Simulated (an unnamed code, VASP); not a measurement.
# Cross-check of SnSeS (1T-SnSSe monolayer) between VASP and the unnamed code

Aim: how closely do two programs agree when they are given the same cell, functional and k mesh? The structure shown is the end of the unnamed-code relaxation below.

Program: the unnamed code. Level of theory: plane waves, with VASP 6.6.1 beside it; PBE with D3(BJ). Results are calculated unless marked as measured.

## Step 1: The starting structure

The cell holds 3 atoms: 1 Se, 1 Sn and 1 S. Its edges and angles: a = 3.746 Å, b = 3.746 Å, c = 35.048 Å, α = 90.0°, β = 90.0°, γ = 120.0°. Vacuum lies along c.

Coordinates:

```cif
data_structure
_symmetry_space_group_name_H-M 'P 1'
_symmetry_Int_Tables_number 1
_cell_length_a 3.7460
_cell_length_b 3.7460
_cell_length_c 35.0479
_cell_angle_alpha 90.000
_cell_angle_beta 90.000
_cell_angle_gamma 120.000
_cell_volume 425.92
loop_
_atom_site_label
_atom_site_type_symbol
_atom_site_fract_x
_atom_site_fract_y
_atom_site_fract_z
_atom_site_occupancy
Se1 Se 0.66667 0.33333 0.45650 1
Sn2 Sn 0.00000 0.00000 0.50273 1
S3 S 0.33333 0.66667 0.54447 1
```

## Step 2: unnamed code: relaxation, PBE with D3(BJ)

The unnamed code runs on its default PAW (the set named soft_2) files.

This run makes the geometry at which the two programs are then compared.

Contents of input.yaml:

```yaml
crystal:
  lattice:
    - [3.785, 0.0, 0.0]
    - [-1.8925, 3.2779061533, 0.0]
    - [0.0, 0.0, 35.0478710193]
  atoms:
    - { symbol: Se, position: [0.6666666667, 0.3333333333, 0.4707846588] }
    - { symbol: Sn, position: [0.0, 0.0, 0.5036951836] }
    - { symbol: S, position: [0.3333333333, 0.6666666667, 0.5292153412] }
  periodic: [true, true, false]
kpoints:
  mp_grid: { grid: [12, 12, 1] }
hamiltonian:
  xc: pbe
  dispersion: d3bj
scf:
  occupations: { method: fermi_dirac, width: 0.05 }
  convergence: { dr2_threshold: 1.0e-09 }
relax:
  f_tol: 0.004
  max_steps: 90
  cell: {}
output:
  write_potential: true
  write_density: true
  volumetric_format: npy
```

Command:

```sh
$ dft run input.yaml --threads 2 --pin off --max-ram 3072MiB --backend cpu --events-out ev --progress --plain --runs-dir out
```

Numbers of over 12 decimals in the logs are rounded to 6 here.

Log:

```text
Warning: relax.cell: scf.convergence.dr2_threshold = 1e-9 eV is looser than the 2.06681038817e-10 eV advised for a relaxation that steers and ends on the stress (1e-10 eV for each atom of the cell: 3, times the square of relax.cell.stress_2d_tol = 0.05 N/m over 12.0 Å (the atoms' height at the walk's start and 5 Å past either face), 4.150e-2 GPa, over a crystal's default 0.05). What an SCF threshold leaves in a stress goes as its square root, and in the free energy as the threshold itself, and one threshold admits the most on a small cell: [figures from the program's tests cut] Set scf.convergence.dr2_threshold to 2.06681038817e-10 eV or tighter. [rest of the remark cut]
Engine: dft, aarch64-unknown-linux-gnu
Pseudopotentials: kind: paw
Pseudopotential: Se, paw, valence charge 16, recommended cutoff 420 eV (normal), Se.paw
Pseudopotential: Sn, paw, valence charge 14, recommended cutoff 420 eV (normal), Sn.paw
Pseudopotential: S, paw, valence charge 6, recommended cutoff 420 eV (normal), S.paw
Functional definition: PBE
  parameter kappa = 0.804
  parameter beta = 0.066725
  exchange = pbe_x(kappa = kappa, mu = beta*pi^2/3)
  correlation = pbe_c(beta = beta)
Crystal: 3 atoms, lattice volume = 434.835 Å³
Basis set: ecut = 420 eV, 8565 PW (Γ), exchange–correlation on 54×54×480 points (8 copies of the dense FFT grid, shifted against one another)
Bands: 22, of which v1, the nominal top of the filled ones, is band 18 counted from 1 (17 counted from 0)
Symmetry: 6 space group operations
Space group: P3m1 (ITA 156), of the structure as read, at distance tolerance 7.6e-5 Å
k-points: 19 of 144 (time reversal used)
Non-local potential: Se, projectors of the file, l = 0: 2, l = 1: 2, l = 2: 3, l = 3: 1
Non-local potential: Sn, projectors of the file, l = 0: 2, l = 1: 2, l = 2: 2, l = 3: 2
Non-local potential: S, projectors of the file, l = 0: 2, l = 1: 2, l = 2: 2
PAW form: soft (Blöchl's): semilocal exchange-correlation on the pseudo side does not see the compensation charge
PAW one-centre angular grid: Se, 590 points (default); XC on 64 Gauss nodes
PAW one-centre angular grid: Sn, 590 points (default); XC on 64 Gauss nodes
PAW one-centre angular grid: S, 110 points (default); XC on 64 Gauss nodes
Initial density: superposition of atomic densities (neutral atoms: chi_scale 0, normalization atom), corrected by the library's trained network
Initial wavefunctions: pseudopotential atomic-orbital guess
Functional: x = pbe(κ = 0.804, μ = 0.219515), c = pbe(β = 0.066725)
SCF iter   1: F=—  HF=-12394.465400 eV  |F-HF|=—  |Δ(HF+E_count)|=         —  Δρ=1.80e-3  dr2=3.04e-2  ethr=1.77e-3  ⟨swp⟩=16.0  Hψ=3690  notcnv=0
preconditioner: auto → Resta (q_TF=auto, 1.801 Å⁻¹)  ε∞=1.4  [insulator: Δε(μ)=1.256 eV  Ē_g=10.665 eV  σ=0.050 eV  W_gap=1.00  n_scr=20 (ndim 8)  ℏωp=7.1 eV  f_vac=0.825  D(μ)=0.00/eV (n_scr^D=0)  ε∞_Penn≈1.4  vacuum switching on, ρ_ref=8.2e-3 e/Å³]
SCF iter   2: F=—  HF=-12394.457509 eV  |F-HF|=—  |Δ(HF+E_count)|=   7.89e-3  Δρ=6.89e-4  dr2=1.06e-2  ethr=8.44e-5  ⟨swp⟩=4.5  Hψ=1161  notcnv=0
SCF iter   3: F=—  HF=-12394.456700 eV  |F-HF|=—  |Δ(HF+E_count)|=   8.08e-4  Δρ=3.97e-4  dr2=4.27e-3  ethr=2.94e-5  ⟨swp⟩=3.7  Hψ=760  notcnv=0
SCF iter   4: F=—  HF=-12394.456331 eV  |F-HF|=—  |Δ(HF+E_count)|=   3.69e-4  Δρ=2.06e-4  dr2=5.30e-4  ethr=1.19e-5  ⟨swp⟩=2.3  Hψ=519  notcnv=0
SCF iter   5: F=—  HF=-12394.456471 eV  |F-HF|=—  |Δ(HF+E_count)|=   1.40e-4  Δρ=6.06e-5  dr2=3.14e-5  ethr=1.47e-6  ⟨swp⟩=3.6  Hψ=742  notcnv=0
SCF iter   6: F=—  HF=-12394.456511 eV  |F-HF|=—  |Δ(HF+E_count)|=   4.05e-5  Δρ=1.49e-5  dr2=8.29e-7  ethr=8.72e-8  ⟨swp⟩=3.5  Hψ=888  notcnv=0
SCF iter   7: F=—  HF=-12394.456540 eV  |F-HF|=—  |Δ(HF+E_count)|=   2.87e-5  Δρ=3.71e-6  dr2=9.50e-8  ethr=2.30e-9  ⟨swp⟩=3.5  Hψ=1021  notcnv=0
SCF iter   8: F=—  HF=-12394.456540 eV  |F-HF|=—  |Δ(HF+E_count)|=   2.40e-8  Δρ=1.19e-6  dr2=6.11e-9  ethr=2.64e-10  ⟨swp⟩=2.8  Hψ=857  notcnv=0
SCF iter   9: F=-12394.456540 eV  HF=-12394.456540 eV  |F-HF|=1.55e-9  |Δ(HF+E_count)|=   4.17e-9  Δρ=2.42e-7  dr2=2.07e-10  ethr=2.78e-12  ⟨swp⟩=14.1  Hψ=3569  notcnv=0
SCF 1 converged in 9 iterations: F = -12394.456540 eV  dr2 = 2.07e-10
  greatest PAW one-centre occupation: 1.000 electrons in one spin orbital (limit 2), on the Se atom at site 0 (counted from 0), in its partial waves of l = 2
[...]
Crystal: 3 atoms, lattice volume = 426.170 Å³
Basis set: ecut = 420 eV, 8361 PW (Γ), exchange–correlation on 54×54×480 points (8 copies of the dense FFT grid, shifted against one another)
iter 1 solved again at ethr=2.13e-7 eV; its pass at ethr=3.10e-3 eV (dr2=7.68e-5 eV) is discarded
SCF iter   1: F=—  HF=-12397.110341 eV  |F-HF|=—  |Δ(HF+E_count)|=         —  Δρ=1.18e-4  dr2=6.87e-5  ethr=2.13e-7  ⟨swp⟩=4.1  Hψ=3364  notcnv=0
preconditioner: auto → Resta (q_TF=auto, 1.807 Å⁻¹)  ε∞=1.6  [insulator: Δε(μ)=0.940 eV  Ē_g=9.496 eV  σ=0.050 eV  W_gap=1.00  n_scr=20 (ndim 8)  ℏωp=7.2 eV  f_vac=0.802  D(μ)=0.00/eV (n_scr^D=0)  ε∞_Penn≈1.6  vacuum switching on, ρ_ref=6.5e-3 e/Å³]
SCF iter   2: F=—  HF=-12397.110292 eV  |F-HF|=—  |Δ(HF+E_count)|=   4.93e-5  Δρ=4.90e-5  dr2=1.13e-5  ethr=1.91e-7  ⟨swp⟩=2.5  Hψ=612  notcnv=0
SCF iter   3: F=—  HF=-12397.110285 eV  |F-HF|=—  |Δ(HF+E_count)|=   6.33e-6  Δρ=1.12e-5  dr2=1.74e-6  ethr=3.15e-8  ⟨swp⟩=3.4  Hψ=835  notcnv=0
SCF iter   4: F=—  HF=-12397.110310 eV  |F-HF|=—  |Δ(HF+E_count)|=   2.51e-5  Δρ=8.93e-6  dr2=3.01e-6  ethr=4.83e-9  ⟨swp⟩=3.5  Hψ=756  notcnv=0
SCF iter   5: F=—  HF=-12397.110310 eV  |F-HF|=—  |Δ(HF+E_count)|=   2.54e-7  Δρ=3.53e-6  dr2=2.36e-7  ethr=4.83e-9  ⟨swp⟩=1.8  Hψ=463  notcnv=0
SCF iter   6: F=—  HF=-12397.110310 eV  |F-HF|=—  |Δ(HF+E_count)|=   4.09e-9  Δρ=1.40e-6  dr2=2.42e-8  ethr=6.57e-10  ⟨swp⟩=2.5  Hψ=595  notcnv=0
SCF iter   7: F=-12397.110310 eV  HF=-12397.110310 eV  |F-HF|=2.28e-9  |Δ(HF+E_count)|=   6.33e-9  Δρ=3.49e-7  dr2=6.84e-10  ethr=2.78e-12  ⟨swp⟩=10.5  Hψ=3420  notcnv=0
SCF 7 converged in 7 iterations: F = -12397.110310 eV  dr2 = 6.84e-10
relax step   7: F+E_penalty+E_count = -12397.11031009 eV  Δ(F+E_penalty+E_count) = -5.146e-4 eV  max|allowed force component| = 1.671e-2 eV/Å  Δτ_max = 0.0040 Å  P = -0.021 N/m  Ω = 426.170 Å³  energy of the carried Pulay correction = +6.583e-4 eV  fix = [c, alpha, beta]  reactions: c -0.000 N/m  (7 SCF iters, accepted)
[...]
relax step   8: F+E_penalty+E_count = -12397.11034475 eV  Δ(F+E_penalty+E_count) = -3.466e-5 eV  max|allowed force component| = 3.844e-4 eV/Å  Δτ_max = 0.0010 Å  P = -0.002 N/m  Ω = 425.920 Å³  energy of the carried Pulay correction = +6.775e-4 eV  fix = [c, alpha, beta]  reactions: c -0.000 N/m  (6 SCF iters, accepted)
[...]
relax step   9: F+E_penalty+E_count = -12397.11000135 eV  Δ(F+E_penalty+E_count) = +3.434e-4 eV  max|allowed force component| = 4.100e-4 eV/Å  Δτ_max = 0.0000 Å  P = -0.023 N/m  Ω = 425.920 Å³  fix = [c, alpha, beta]  reactions: c -0.000 N/m  stress off target by 2.34e-2 N/m on what of the cell is left free  SCF on the basis re-selected at this cell (its energy is not comparable with the rows above)  (5 SCF iters)
basis re-selected at this cell: Δ(F+E_penalty+E_count) = +3.434e-4 eV, ΔP = -0.021 N/m vs the last step (what re-selecting the basis moved, of the pressure what is left beyond the Pulay correction that the steps carried, after the strain that the cell walked since its last selection, with what the two solves' SCF thresholds leave and, on support functions, any second-order correction that the steps lacked; it is no m [...]
SCF converged after 5 iterations
Free energy (F): -12397.110001 eV
Harris-Foulkes:  -12397.110001 eV  (|F-HF|=6.60e-10)
Internal energy: -12397.109994 eV  (E = F + TS)
E sigma→0 (E₀):  -12397.109998 eV
Entropy (-TS):   -0.000007 eV (-0.002 meV/atom)
Fermi energy:    -5.661975 eV
--- Per-component energies (eV) ---
  E_band       = -979.636231
  E_kinetic    = 411.825542
  E_local      = -74271.636223  (includes V_loc(G=0)·N_el)
  E_nonlocal   = -597.863889
  E_hartree    = 36953.590587
  E_xc         = -581.771308
  E_vxc        = -279.336839  (∫ρ·V_xc dr)
  E_paw        = -6653.420010  (= ΣΔE_a)
  E_vpaw       = -149.806186  (= ΣTr[D̂ρ^β])
  E_aug_tail   = -0.000597  (compensation charges beyond the density's cutoff)
  E_ewald      = 32342.892138
  E_disp       = -0.726233  (pairwise vdW)
  E_smearing   = -0.000007  (= −TS)
  E_closure    = -0.000000  (closes the sum)
  Σ components = -12397.110001   (vs F -12397.110001, Δ=0.00e0)
--- Forces (eV/Å), atoms counted from 1 ---
  atom   1  Se     0.00000000    -0.00000000    -0.00031191
  atom   2  Sn    -0.00000000    -0.00000000     0.00041030
  atom   3  S      0.00000000     0.00000000    -0.00009755
  max |Σ_I F_I| component: 8.46e-7 eV/Å
--- 2D stress c σ (N/m, compression-positive) ---
       -0.023413       0.000000       0.000000
        0.000000      -0.023413      -0.000000
        0.000000      -0.000000      -0.000000
  P = ½ c Tr σ = -0.0234 N/m
--- Band table (eV; the first three rows and the last of 19) ---
  k-point 0: bands = [... 14 lower, -7.0830, -7.0830, -6.1492, -6.1492, -4.4180, -2.8284, -1.3191, -1.3191]
  k-point 1: bands = [... 14 lower, -7.3386, -7.2347, -6.6019, -6.1625, -4.0815, -2.3994, -1.4843, -1.1534]
  k-point 2: bands = [... 14 lower, -7.5856, -7.4540, -7.2103, -6.2301, -3.8155, -2.0886, -1.0509, -0.7649]
  k-point 18: bands = [... 14 lower, -9.8253, -9.5502, -7.1941, -7.0446, -4.1649, -0.7555, -0.6485, 0.6047]
  the weakly bound empty levels are not read free of the cell's end (no_gap_told)
--- Relaxed structure (8 steps of the walk, 8 accepted, 1 SCFs on fresh bases) ---
  F+E_penalty+E_count = -12397.11000135 eV   max|allowed force component| = 4.100e-4 eV/Å   (the final SCF, on the basis selected at the relaxed cell)
  cell:  # Å, volume = 425.9198 Å³
    - [3.746000, -2.8865882523639543e-18, 0]
    - [-1.873000, 3.244131, 0]
    - [0, 0, 35.0478710193]
  atoms:
    - { symbol: Se, position: [0.666667, 0.333333, 0.456495] }
    - { symbol: Sn, position: [6.619527944991338e-19, 0, 0.502729] }
    - { symbol: S, position: [0.333333, 0.666667, 0.544471] }
```

Elapsed: 2.4 min, on 2 threads of Arm Neoverse V1, shared host; peak memory 0.67 GiB.

Reading the cycles: dr2 is the Hartree energy of the density residual (eV), the measure of convergence; HF is the Harris–Foulkes estimate of the energy, which meets the free energy F at convergence.

(Part 1 of 2 ends here.)

[Lines on the potential files, build, host, timing and source positions are cut from VASP's logs without a mark.]

[Logs are printed without paths, hosts, clocks, repeated set-up lines and the standing remarks that a program may print on its own settings, such as how far it seeks lower states.]

[Hosts, paths, dates, database ids (printed as entryN), source tags and the programs' standing remarks are cut or masked in the printed files.]

[VASP runs that did not converge can be left out without a line of their own.]
